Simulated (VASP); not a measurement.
Calculation: LDA (Ceperley-Alder, Perdew-Zunger), VASP's LDA PAW potentials (set 64) (plane waves; VASP).

A VASP calculation is set up with these files.

File KPOINTS:
```
kpoints
0
G
  8 8 8
0 0 0
```

INCAR:
```
SYSTEM = LaB6
PREC = Accurate; ENCUT = 620; LREAL = .FALSE.
LASPH = .TRUE.
EDIFF = 1E-6; NELM = 100; ALGO = Normal
LMAXMIX = 6
ISMEAR = 1; SIGMA = 0.1
IBRION = 2; NSW = 40; ISIF = 3
EDIFFG = -0.02; PSTRESS = 100
LWAVE = .FALSE.; LCHARG = .FALSE.
```

File POSCAR:
```
LaB6
1
    4.0333796806    -0.0000000000     0.0000000000
    0.0000000000     4.0333796806     0.0000000000
   -0.0000000000    -0.0000000000     4.0333796806
La B
1 6
Direct
  0.0000000000   0.0000000000   1.0000000000
  0.8007390817   0.5000000000   0.5000000000
  0.5000000000   0.1992609183   0.5000000000
  0.5000000000   0.8007390817   0.5000000000
  0.1992609183   0.5000000000   0.5000000000
  0.5000000000   0.5000000000   0.8007390817
  0.5000000000   0.5000000000   0.1992609183
```

POTCAR, in this order: La B (LDA.64 set). Program: vasp_std.

Problem. Estimate the energy per atom (σ→0), band gap (on the k-mesh).

Solution. 
```
Property                                                    Result
------------------------  ----------------------------------------
energy per atom (σ→0)                               -7.758 eV/atom
band gap (on the k-mesh)  none (metal, semimetal or under 0.01 eV)
```

OSZICAR:
```
...
DAV:   9    -0.543256449274E+02    0.11064E+00   -0.30029E-01  2088   0.494E+00    0.697E-01
DAV:  10    -0.543021056526E+02    0.23539E-01   -0.16153E-01  2130   0.382E+00    0.105E-01
DAV:  11    -0.543034697171E+02   -0.13641E-02   -0.17358E-02  2240   0.116E+00    0.134E-01
DAV:  12    -0.543028842484E+02    0.58547E-03   -0.30315E-03  2114   0.605E-01    0.547E-02
DAV:  13    -0.543027980939E+02    0.86154E-04   -0.13071E-03  2144   0.292E-01    0.117E-02
DAV:  14    -0.543027908819E+02    0.72121E-05   -0.91405E-05  1982   0.687E-02    0.270E-03
DAV:  15    -0.543027913816E+02   -0.49978E-06   -0.35070E-06  1968   0.181E-02
   1 F= -.50207388E+02 E0= -.50207543E+02  d E =-.502074E+02
```

The compound is LaB6 in the cab6 structure. It was relaxed first under an external pressure of 10 GPa. With PSTRESS set, F and E0 in the last line of OSZICAR include the pressure–volume term, so they are enthalpies; the energy per atom in the table leaves that term out. The electron count is odd and the run is not spin-polarised, which forces a metal.
